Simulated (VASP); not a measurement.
The input files of a VASP run:

### INCAR
```
ALGO = Normal
EDIFF = 1E-7
EDIFFG = -0.01
ENCUT = 600
GGA = PE
IBRION = 2
ISIF = 2
ISMEAR = 1
LASPH = .TRUE.
LCHARG = .FALSE.
LREAL = .FALSE.
LWAVE = .FALSE.
NELM = 100
NSW = 30
PREC = Accurate
SIGMA = 0.1
SYSTEM = AlB2
```

**KPOINTS**
```
Automatic
0
Gamma
  12 12 8
```

File POSCAR:
```
AlB2
1.0
  1.4806133113  -2.5644970248   0.0000000000
  1.4806133113   2.5644970248   0.0000000000
  0.0000000000   0.0000000000   3.2428339428
Al B
1 2
direct
  0.0000000000   1.0000000000   0.0000000000
  0.3333330000   0.6666670000   0.5000000000
  0.6666670000   0.3333330000   0.5000000000
```

POTCAR, in this order: Al B (PBE.64 set). Program: vasp_std.

Write an equivalent input for the unnamed code.

One equivalent input (not run):
Unnamed-code input:
```yaml
crystal:
  lattice:
    - [1.4806133, -2.5644970, 0.0000000]
    - [1.4806133, 2.5644970, 0.0000000]
    - [0.0000000, 0.0000000, 3.2428339]
  atoms:
    - { symbol: Al, position: [0.0000000, 1.0000000, 0.0000000] }
    - { symbol: B, position: [0.3333330, 0.6666670, 0.5000000] }
    - { symbol: B, position: [0.6666670, 0.3333330, 0.5000000] }
kpoints:
  mp_grid: { grid: [12, 12, 8] }
hamiltonian:
  xc: pbe
  pseudopotentials: { kind: paw }
scf:
  occupations: { method: methfessel_paxton, width: 0.1 }
  max_iter: 100
relax:
  max_steps: 30
  f_tol: 0.01
output: { forces: true, stress: true, eigenvalues: true }
```
What does not carry over: each code has its own PAW files, so the cut-off isn't converted (ENCUT is set for VASP's; basis.ecutwfc is left out, and the unnamed code then takes the one that its files recommend); the unnamed code stops its SCF on the density residual and VASP on the energy change (EDIFF).

The compound is AlB2 in the AlB2 type structure. This cell was strained or had an atom moved on purpose.
